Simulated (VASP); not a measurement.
OSZICAR of a VASP run on SnGe215:

### OSZICAR
```
       N       E                     dE             d eps       ncg     rms          rms(c)
DAV:   1     0.493461712252E+04    0.49346E+04   -0.30532E+05  2160   0.112E+03
DAV:   2    -0.281057087891E+03   -0.52157E+04   -0.49624E+04  2736   0.199E+02
DAV:   3    -0.950680366844E+03   -0.66962E+03   -0.65202E+03  2640   0.704E+01
DAV:   4    -0.974198122062E+03   -0.23518E+02   -0.23267E+02  2532   0.136E+01
DAV:   5    -0.974829683674E+03   -0.63156E+00   -0.62966E+00  2724   0.206E+00    0.296E+01
RMM:   6    -0.969752338006E+03    0.50773E+01   -0.23783E+00  2160   0.154E+00    0.182E+01
RMM:   7    -0.967202979676E+03    0.25494E+01   -0.68945E+00  2160   0.275E+00    0.117E+00
RMM:   8    -0.967378934834E+03   -0.17596E+00   -0.55719E-01  2186   0.881E-01    0.424E-01
RMM:   9    -0.967409586508E+03   -0.30652E-01   -0.10902E-01  2201   0.364E-01    0.199E-01
RMM:  10    -0.967411827762E+03   -0.22413E-02   -0.14635E-02  2289   0.117E-01    0.113E-01
RMM:  11    -0.967412488652E+03   -0.66089E-03   -0.26983E-03  2242   0.566E-02    0.312E-02
RMM:  12    -0.967412611769E+03   -0.12312E-03   -0.62237E-04  2339   0.216E-02    0.131E-02
RMM:  13    -0.967412647519E+03   -0.35750E-04   -0.10138E-04  1987   0.960E-03    0.796E-03
RMM:  14    -0.967412652546E+03   -0.50272E-05   -0.24067E-05  1391   0.459E-03
   1 F= -.96741265E+03 E0= -.96737409E+03  d E =-.967413E+03  mag=     0.9998
       N       E                     dE             d eps       ncg     rms          rms(c)
DAV:   1    -0.967697409523E+03   -0.28476E+00   -0.74541E+00  2520   0.238E+00    0.103E+00
RMM:   2    -0.967743547199E+03   -0.46138E-01   -0.55346E-01  2160   0.558E-01    0.349E-01
RMM:   3    -0.967752178021E+03   -0.86308E-02   -0.90289E-02  2295   0.223E-01    0.172E-01
RMM:   4    -0.967752750918E+03   -0.57290E-03   -0.12409E-02  2231   0.863E-02    0.673E-02
RMM:   5    -0.967752969393E+03   -0.21848E-03   -0.24486E-03  2392   0.378E-02    0.314E-02
RMM:   6    -0.967752992808E+03   -0.23415E-04   -0.43339E-04  2158   0.159E-02    0.154E-02
RMM:   7    -0.967753002327E+03   -0.95185E-05   -0.99524E-05  1741   0.723E-03
   2 F= -.96775300E+03 E0= -.96771447E+03  d E =-.340350E+00  mag=     1.0000
       N       E                     dE             d eps       ncg     rms          rms(c)
DAV:   1    -0.967769089983E+03   -0.16097E-01   -0.97370E-01  2448   0.838E-01    0.351E-01
RMM:   2    -0.967774851008E+03   -0.57610E-02   -0.68077E-02  2160   0.195E-01    0.118E-01
RMM:   3    -0.967776057732E+03   -0.12067E-02   -0.11735E-02  2292   0.779E-02    0.600E-02
RMM:   4    -0.967776147492E+03   -0.89760E-04   -0.15811E-03  2185   0.301E-02    0.225E-02
RMM:   5    -0.967776180646E+03   -0.33154E-04   -0.35496E-04  2121   0.133E-02    0.118E-02
RMM:   6    -0.967776182903E+03   -0.22570E-05   -0.53749E-05  1538   0.528E-03
   3 F= -.96777618E+03 E0= -.96773767E+03  d E =-.363530E+00  mag=     1.0000
       N       E                     dE             d eps       ncg     rms          rms(c)
DAV:   1    -0.967816734801E+03   -0.40554E-01   -0.99770E-01  2412   0.925E-01    0.350E-01
RMM:   2    -0.967822551023E+03   -0.58162E-02   -0.70834E-02  2160   0.223E-01    0.123E-01
RMM:   3    -0.967823811542E+03   -0.12605E-02   -0.12240E-02  2302   0.891E-02    0.665E-02
RMM:   4    -0.967823869306E+03   -0.57764E-04   -0.15623E-03  2180   0.344E-02    0.224E-02
RMM:   5    -0.967823902402E+03   -0.33097E-04   -0.35167E-04  2272   0.152E-02    0.140E-02
RMM:   6    -0.967823902464E+03   -0.61962E-07   -0.54016E-05  1616   0.599E-03
   4 F= -.96782390E+03 E0= -.96778536E+03  d E =-.477196E-01  mag=     1.0000
       N       E                     dE             d eps       ncg     rms          rms(c)
DAV:   1    -0.967829476611E+03   -0.55742E-02   -0.34329E-01  2484   0.538E-01    0.203E-01
RMM:   2    -0.967831461151E+03   -0.19845E-02   -0.23990E-02  2160   0.130E-01    0.712E-02
RMM:   3    -0.967831902250E+03   -0.44110E-03   -0.42254E-03  2311   0.523E-02    0.392E-02
RMM:   4    -0.967831921208E+03   -0.18958E-04   -0.53221E-04  2167   0.201E-02    0.134E-02
RMM:   5    -0.967831932972E+03   -0.11764E-04   -0.12443E-04  1895   0.906E-03    0.837E-03
RMM:   6    -0.967831933136E+03   -0.16456E-06   -0.18137E-05  1373   0.354E-03
   5 F= -.96783193E+03 E0= -.96779338E+03  d E =-.557502E-01  mag=     1.0000
       N       E                     dE             d eps       ncg     rms          rms(c)
DAV:   1    -0.967841584980E+03   -0.96520E-02   -0.22546E-01  2304   0.474E-01    0.156E-01
RMM:   2    -0.967842850150E+03   -0.12652E-02   -0.15021E-02  2160   0.115E-01    0.566E-02
RMM:   3    -0.967843115572E+03   -0.26542E-03   -0.25779E-03  2295   0.457E-02    0.325E-02
RMM:   4    -0.967843129843E+03   -0.14271E-04   -0.35507E-04  2158   0.176E-02    0.108E-02
RMM:   5    -0.967843137106E+03   -0.72629E-05   -0.83220E-05  1806   0.779E-03
   6 F= -.96784314E+03 E0= -.96780457E+03  d E =-.112040E-01  mag=     1.0000
       N       E                     dE             d eps       ncg     rms          rms(c)
DAV:   1    -0.967845824798E+03   -0.26950E-02   -0.36646E-01  2280   0.604E-01    0.197E-01
RMM:   2    -0.967847895089E+03   -0.20703E-02   -0.24485E-02  2160   0.147E-01    0.724E-02
RMM:   3    -0.967848333842E+03   -0.43875E-03   -0.42195E-03  2295   0.586E-02    0.425E-02
RMM:   4    -0.967848358204E+03   -0.24362E-04   -0.58230E-04  2167   0.227E-02    0.139E-02
RMM:   5    -0.967848370494E+03   -0.12291E-04   -0.13945E-04  2049   0.101E-02    0.996E-03
RMM:   6    -0.967848369656E+03    0.83835E-06   -0.20397E-05  1390   0.391E-03
   7 F= -.96784837E+03 E0= -.96780981E+03  d E =-.164365E-01  mag=     1.0000
       N       E                     dE             d eps       ncg     rms          rms(c)
DAV:   1    -0.967853022725E+03   -0.46522E-02   -0.21357E-01  2304   0.464E-01    0.141E-01
RMM:   2    -0.967854022575E+03   -0.99985E-03   -0.11854E-02  2160   0.106E-01    0.538E-02
RMM:   3    -0.967854238047E+03   -0.21547E-03   -0.21191E-03  2316   0.425E-02    0.318E-02
RMM:   4    -0.967854248863E+03   -0.10815E-04   -0.28914E-04  2163   0.165E-02    0.949E-03
RMM:   5    -0.967854251996E+03   -0.31333E-05   -0.59306E-05  1660   0.711E-03
   8 F= -.96785425E+03 E0= -.96781569E+03  d E =-.588234E-02  mag=     1.0000
       N       E                     dE             d eps       ncg     rms          rms(c)
DAV:   1    -0.967854829178E+03   -0.58032E-03   -0.25317E-01  2256   0.505E-01    0.154E-01
RMM:   2    -0.967856050192E+03   -0.12210E-02   -0.14368E-02  2160   0.116E-01    0.592E-02
RMM:   3    -0.967856310254E+03   -0.26006E-03   -0.25493E-03  2319   0.469E-02    0.358E-02
RMM:   4    -0.967856323008E+03   -0.12753E-04   -0.35015E-04  2168   0.183E-02    0.106E-02
RMM:   5    -0.967856326841E+03   -0.38339E-05   -0.73152E-05  1758   0.789E-03
   9 F= -.96785633E+03 E0= -.96781776E+03  d E =-.795719E-02  mag=     1.0000
       N       E                     dE             d eps       ncg     rms          rms(c)
DAV:   1    -0.967857980481E+03   -0.16575E-02   -0.17706E-01  2304   0.427E-01    0.132E-01
RMM:   2    -0.967858886154E+03   -0.90567E-03   -0.10597E-02  2160   0.100E-01    0.491E-02
RMM:   3    -0.967859079088E+03   -0.19293E-03   -0.18624E-03  2308   0.403E-02    0.296E-02
RMM:   4    -0.967859090348E+03   -0.11260E-04   -0.25642E-04  2169   0.157E-02    0.929E-03
RMM:   5    -0.967859093061E+03   -0.27128E-05   -0.53476E-05  1636   0.678E-03
  10 F= -.96785909E+03 E0= -.96782053E+03  d E =-.276622E-02  mag=     1.0000
```

Problem. Which electronic solver shows in the log?

Solution. It is blocked Davidson (ALGO = Normal, or the opening steps of other solvers) and then RMM-DIIS (ALGO = Fast or VeryFast). The INCAR had ALGO = Fast.

Problem. How was spin treated?

Solution. Collinear spin (ISPIN = 2): the summary line carries one mag value, 1.00 μB in the cell.

Problem. Can the final energy be trusted as converged?

Solution. The run converged. It stopped with EDIFF = 1E-5, NELM = 100, NSW = 50 and EDIFFG = -0.03 after 10 ionic steps (PBE GGA, plane waves, VASP's PBE PAW potentials (set 64)). The cell is charged, with a uniform compensating background. The supercell is sampled at Γ alone, which is coarse: total energies, pressure and levels can be off, energies of defects by several tenths of an eV.

The cell is a supercell with a defect, built from Ge (diamond): Sn_Ge, charge +1. The total moment is imposed (NUPDOWN), so this need not be the lowest spin state.
